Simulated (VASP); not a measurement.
A cell of Mg2Ge (antifluorite) near equilibrium:

```xyz
3
Lattice="0.0000 3.2035 3.2035 3.2035 0.0000 3.2035 3.2035 3.2035 0.0000" Properties=species:S:1:pos:R:3 pbc="T T T"
Mg     1.6017     1.6017     1.6017
Mg     4.8052     4.8052     4.8052
Ge     0.0000     3.2035     3.2035
```

Computed with PBE GGA, VASP's PBE PAW potentials (set 64) (plane waves; VASP 6.6.1).

```
run               ΔE (meV/atom)   σxx   σyy   σzz  largest shear component, with its sign (GPa)  gap (eV)
----------------  -------------  ----  ----  ----  --------------------------------------------  --------
as it is                    0.0  0.08  0.08  0.08                                          0.00      0.15
after one change            1.2  0.11  0.11  0.09                                          0.86      0.07
```
Stress is in GPa, positive when the cell is compressed; gaps are those on the k-mesh, and 0.00 means metallic.

### Question
Name the change that produced these shifts.
(A) uniaxial strain of -4.0 % along z
(B) biaxial strain of +0.5 % in the xz plane
(C) shear strain γ_xy = -2.0 %
(D) biaxial strain of +3.0 % in the xy plane

### Answer
C, shear strain γ_xy = -2.0 %

The compound is Mg2Ge in the antifluorite structure.
